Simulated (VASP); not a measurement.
## A VASP 6.6.1 single-point calculation on LaBi

INCAR

```
EDIFF = 1E-7
ENCUT = 520
ISIF = 2
NSW = 0
PREC = Accurate
LREAL = .FALSE.
LWAVE = .FALSE.
NBANDS = 20
LASPH = .TRUE.
SIGMA = 0.02
METAGGA = MBJ
NELM = 120
ISMEAR = -1
LCHARG = .FALSE.
IBRION = -1
```

KPOINTS

```
KPOINTS created by Atomic Simulation Environment
0
Gamma
2 2 2
0 0 0
```

POSCAR

```
La Bi
 1.0000000000000000
     0.0000000000000000    3.6016702679999999    3.8548047713000000
     3.6016702679999999    0.0000000000000000    3.8548047713000000
     3.6016702679999999    3.6016702679999999    0.0000000000000000
 La  Bi
   1   1
Cartesian
  0.0000000000000000  0.0000000000000000  0.0000000000000000
  1.8008351339999999  1.8008351339999999  1.9274023856500000
```

The recommended PBE PAW datasets give the neutral cell 26 valence electrons.

Command

```
mpirun -np 1 vasp_std
```

Problem. Predict the outcome of this run.

Solution. It didn't converge.

OSZICAR

```
N       E                     dE             d eps       ncg     rms          rms(c)
DAV:   1     0.185002469145E+04    0.18500E+04   -0.11617E+04   160   0.170E+03
DAV:   2     0.162179425701E+04   -0.22823E+03   -0.20809E+03   212   0.309E+02
DAV:   3     0.158464393717E+04   -0.37150E+02   -0.36698E+02   184   0.151E+02
DAV:   4     0.158225579920E+04   -0.23881E+01   -0.23325E+01   276   0.383E+01
DAV:   5     0.158216021286E+04   -0.95586E-01   -0.94104E-01   228   0.626E+00    0.414E+01
DAV:   6     0.154605036393E+04   -0.36110E+02   -0.17285E+03   260   0.226E+02    0.247E+01
DAV:   7     0.158611096156E+04    0.40061E+02   -0.74976E+01   276   0.648E+01    0.176E+01
DAV:   8     0.158341627806E+04   -0.26947E+01   -0.16187E+01   264   0.276E+01    0.172E+01
DAV:   9     0.158150104687E+04   -0.19152E+01   -0.14640E+00   296   0.893E+00    0.176E+01
DAV:  10     0.158875158524E+04    0.72505E+01   -0.41202E+00   240   0.179E+01    0.149E+01
...
DAV: 112     0.160403894316E+04    0.63247E+00   -0.11786E+01   240   0.190E+01    0.493E+00
DAV: 113     0.160311421752E+04   -0.92473E+00   -0.44291E+00   292   0.142E+01    0.512E+00
DAV: 114     0.160339422454E+04    0.28001E+00   -0.32953E+00   256   0.101E+01    0.494E+00
DAV: 115     0.160418774837E+04    0.79352E+00   -0.52207E+00   184   0.281E+01    0.473E+00
DAV: 116     0.160385812968E+04   -0.32962E+00   -0.15070E+00   268   0.126E+01    0.486E+00
DAV: 117     0.160485958840E+04    0.10015E+01   -0.44225E+00   208   0.387E+01    0.494E+00
DAV: 118     0.160525283595E+04    0.39325E+00   -0.24641E+00   276   0.297E+01    0.502E+00
DAV: 119     0.160521973831E+04   -0.33098E-01   -0.10530E+00   272   0.141E+01    0.504E+00
DAV: 120     0.160485990968E+04   -0.35983E+00   -0.93153E-01   240   0.122E+01
   1 F= 0.16048599E+04 E0= 0.16048599E+04  d E =-.919818E-11
```

Standard output (part)

```
POSCAR found type information on POSCAR LaBi
 POSCAR found :  2 types and       2 ions
 LDA part: xc-table for (None), standard interpolation
 POSCAR, INCAR and KPOINTS ok, starting setup
 WAVECAR not read
 entering main loop
|     The electronic self-consistency was not achieved in the given           |
|     number of steps (NELM). The forces and other quantities evaluated       |
|     might not be reliable so examine the results carefully. If you find     |
|     spurious results, we suggest increasing NELM, if you were close to      |
|     convergence or switching to a different ALGO or adjusting the           |
|     density mixing parameters otherwise.                                    |
```

Time and hardware: the VASP run behind this (2 atoms in its input) lasted 2 min of wall time on one MPI rank of Intel Xeon 6975P-C. The host was shared with other jobs, which can slow a run.
